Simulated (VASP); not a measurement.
# PW (CsCl type) (Pm-3m) in VASP: relaxation of cell and atoms with PBE

Aim: the relaxation of cell and atoms of PW (CsCl type) with PBE.

Program: VASP 6.6.1. These are calculated values, not measurements. Logs are shortened: lines on timing, memory, paths and dates and some standing lists are left out, and cuts for length are marked.

### Step 1. The cell of the first run

Symmetry: Pm-3m, No. 221, cubic system. Conventional cell: a = 2.850 Å, b = 2.850 Å, c = 2.850 Å, α = 90.00°, β = 90.00°, γ = 90.00°. W (site symmetry m-3m) has 8 P at 2.47 Å and 6 W at 2.85 Å within 3.3 Å. P (site symmetry m-3m) has 8 W at 2.47 Å and 6 P at 2.85 Å within 3.3 Å.

### Step 2. Relaxation of cell and atoms, PBE

The input, INCAR:

```
SYSTEM = PW
PREC = Accurate
ENCUT = 500
EDIFF = 1E-7
ISMEAR = -1
SIGMA = 0.1
LREAL = .False.
LASPH = .True.
NELM = 120
ALGO = Normal
ISIF = 3
LWAVE = .False.
LCHARG = .False.
GGA = PE
IBRION = 2
NSW = 60
EDIFFG = -0.005
GGA_COMPAT = .False.
NELMIN = 4
```

The input, KPOINTS:

```
Automatic mesh
0
Gamma
  13 13 13
  0 0 0
```

The input, POSCAR:

```
PW
1.0
    2.8500603755      0.0000000000      0.0000000000
    0.0000000000      2.8500603755      0.0000000000
    0.0000000000      0.0000000000      2.8500603755
W P
1 1
Direct
    0.0000000000      0.0000000000      0.0000000000
    0.5000000000      0.5000000000      0.5000000000
```

Potentials or basis: VASP PAW PBE potentials, release 64 (W_sv, P).

The run is started by

```bash
$ cat potpaw_PBE.64/W_sv/POTCAR potpaw_PBE.64/P/POTCAR > POTCAR
$ mpirun -np 1 vasp_std > vasp.out
```

OUTCAR:

```text
SYSTEM = PW
   PREC = Accurate
   ENCUT = 500
   EDIFF = 1E-7
   ISMEAR = -1
   LREAL = .False.
   LASPH = .True.
   NELM = 120
   ISIF = 3
   GGA = PE
   IBRION = 2
   NSW = 60
   EDIFFG = -0.005
   NELMIN = 4

 ion  position               nearest neighbor table
   1  0.000  0.000  0.000-   2 2.47   2 2.47   2 2.47   2 2.47   2 2.47   2 2.47   2 2.47   2 2.47

   2  0.500  0.500  0.500-   1 2.47   1 2.47   1 2.47   1 2.47   1 2.47   1 2.47   1 2.47   1 2.47

  LATTYP: Found a simple cubic cell.
 ALAT       =     2.8500603755

  Lattice vectors:

 A1 = (   2.8500603755,   0.0000000000,   0.0000000000)
 A2 = (   0.0000000000,   2.8500603755,   0.0000000000)
 A3 = (   0.0000000000,   0.0000000000,   2.8500603755)

Analysis of symmetry for initial positions (statically):
=====================================================================
 Subroutine PRICEL returns:
 Original cell was already a primitive cell.

 Routine SETGRP: Setting up the symmetry group for a
 simple cubic supercell.

 Subroutine GETGRP returns: Found 48 space group operations
 (whereof 48 operations were pure point group operations)
 out of a pool of 48 trial point group operations.

The static configuration has the point symmetry O_h .

Analysis of symmetry for dynamics (positions and initial velocities):
=====================================================================
 Subroutine PRICEL returns:
 Original cell was already a primitive cell.

 Routine SETGRP: Setting up the symmetry group for a
 simple cubic supercell.

 Subroutine GETGRP returns: Found 48 space group operations
 (whereof 48 operations were pure point group operations)
 out of a pool of 48 trial point group operations.

The dynamic configuration has the point symmetry O_h .

 Subroutine INISYM returns: Found 48 space group operations
 (whereof 48 operations are pure point group operations),
 and found     1 'primitive' translations

----------------------------------------------------------------------------------------

                                     Primitive cell

  volume of cell :      23.1506

  direct lattice vectors                    reciprocal lattice vectors
     2.850060376  0.000000000  0.000000000     0.350869760  0.000000000  0.000000000
     0.000000000  2.850060376  0.000000000     0.000000000  0.350869760  0.000000000
     0.000000000  0.000000000  2.850060376     0.000000000  0.000000000  0.350869760

  length of vectors
     2.850060376  2.850060376  2.850060376     0.350869760  0.350869760  0.350869760

  position of ions in fractional coordinates (direct lattice)
     0.000000000  0.000000000  0.000000000
     0.500000000  0.500000000  0.500000000

[... 93 lines left out ...]
   IALGO  =     38    algorithm
   IMIX   =      4    mixing-type and parameters
     AMIX     =   0.40;   BMIX     =  1.00
     AMIX_MAG =   1.60;   BMIX_MAG =  1.00
  volume/ion in A,a.u.               =      11.58        78.11
  Fermi-wavevector in a.u.,A,eV,Ry     =   1.532752  2.896482 31.964569  2.349330
  Thomas-Fermi vector in A             =   2.639915
   LORBIT       =      0    0 simple, 1 ext, 2 COOP (PROOUT), +10 PAW based schemes
   GGA     = PE    functional components
   LHFCALC =     F    Hartree Fock is set to
   AEXX    =    0.0000 exact exchange contribution
   IVDW    =     0    specifies the selected vdW correction
   LEPSILON=     F    determine dielectric tensor
   LRPA    =     F    only Hartree local field effects (RPA)
 conjugate gradient relaxation of ions
 non-spin polarized calculation
  energy-cutoff  :      500.00
  volume of cell :       23.15
 maximum number of plane-waves:       619
 NGX is ok and might be reduce to    24
   NGX = 11   NGY = 11   NGZ = 11

--------------------------------------- Ionic step        1  -------------------------------------------

 number of electron      18.9999999 magnetization

 Free energy of the ion-electron system (eV)
  ---------------------------------------------------
  ext. energy  EPLUGINS =         0.00000000
  ---------------------------------------------------
  free energy    TOTEN  =       -17.85593756 eV

  energy without entropy =      -17.82511394  energy(sigma->0) =      -17.84052575

------------------------ aborting loop because EDIFF is reached ----------------------------------------

  FORCE on cell =-STRESS in cart. coord.  units (eV):
  Direction    XX          YY          ZZ          XY          YZ          ZX
  --------------------------------------------------------------------------------------
  -------------------------------------------------------------------------------------
  Total        9.0945596      9.0945596      9.0945596     -0.0000000      0.0000000      0.0000000
  in kB      629.4048351    629.4048351    629.4048351     -0.0000000      0.0000000      0.0000000
  external PRESSURE =     629.4048351 kB  Pullay stress =       0.0000000 kB
[... 23 lines left out ...]
--------------------------------------- Ionic step        2  -------------------------------------------

 number of electron      19.0000009 magnetization

 E-fermi :   6.6209     XC(G=0): -11.0321

 val. band max:        6.6208346880   @ k =   0.3846   0.3846   0.1538
 cond. band min:       6.6232481959   @ k =   0.4615   0.3077   0.0000
 fundamental gap:      0.0024135079
 Fermi energy:         6.6209018183

 k-point     1 :       0.0000    0.0000    0.0000
  band No.  band energies     occupation
      1     -68.2087      2.00000
      2     -32.2377      2.00000
      3     -32.2377      2.00000
      4     -32.2377      2.00000
      5      -5.1788      2.00000
      6       4.3957      2.00000
      7       4.3957      2.00000
      8       6.3791      1.83638
      9       6.3791      1.83638
     10       6.3791      1.83638
     11       7.3792      0.00102
     12       7.3792      0.00102
     13       7.7410      0.00003
[... 475 lines left out ...]
--------------------------------------- Ionic step        5  -------------------------------------------

 number of electron      18.9999994 magnetization

 Free energy of the ion-electron system (eV)
  ---------------------------------------------------
  ext. energy  EPLUGINS =         0.00000000
  ---------------------------------------------------
  free energy    TOTEN  =       -18.57305671 eV

  energy without entropy =      -18.52996947  energy(sigma->0) =      -18.55151309

 E-fermi :  12.1029     XC(G=0): -13.1439

 val. band max:       12.0949806205   @ k =   0.3846   0.3846   0.3846
 cond. band min:      12.1170478657   @ k =   0.3846   0.1538   0.1538
 fundamental gap:      0.0220672453
 Fermi energy:        12.1028890230

 k-point     1 :       0.0000    0.0000    0.0000
  band No.  band energies     occupation
      1     -61.9734      2.00000
      2     -26.0607      2.00000
      3     -26.0607      2.00000
      4     -26.0607      2.00000
      5      -2.8448      2.00000
      6       7.9023      2.00000
      7       7.9023      2.00000
      8      12.0500      1.25831
      9      12.0500      1.25831
     10      12.0500      1.25831
     11      13.6261      0.00000
     12      13.6261      0.00000
     13      13.6261      0.00000
[... 397 lines left out ...]
  FREE ENERGIE OF THE ION-ELECTRON SYSTEM (eV)
  ---------------------------------------------------
  free  energy   TOTEN  =       -18.5730567073 eV

  energy  without entropy=      -18.5299694709  energy(sigma->0) =      -18.55151309

 reached required accuracy - stopping structural energy minimisation
```

Wall time 72 s (1 thread of Intel Xeon (Emerald Rapids), shared host); peak memory 0.16 GiB.

What came out:

* Free energy: -18.5731 eV
* Relaxed volume: 13.70 Å³/atom
* Relaxed cell: a = 3.015 Å, b = 3.015 Å, c = 3.015 Å, α = 90.00°, β = 90.00°, γ = 90.00°
* Space group after relaxing (to 0.1 Å): Pm-3m (No. 221)
* Pressure after relaxing: 0.0 GPa
* Band gap on the k mesh: zero (an odd number of electrons rules out a gap without spin polarisation)

Final structure:
```
CELL_PARAMETERS angstrom
3.01483 0.00000 0.00000
0.00000 3.01483 0.00000
0.00000 0.00000 3.01483
ATOMIC_POSITIONS crystal
W 0.00000 0.00000 0.00000
P 0.50000 0.50000 0.50000
```

Caveat: the volume moved by over 15 % at a fixed basis, so the end points are rough; spin-orbit coupling is left out, which moves the levels of the heavy elements; an odd number of electrons without spin polarisation forces a metal; a magnetic or distorted state may lie lower.

The gap in the log of VASP goes by the Fermi energy; the results here count the filled bands.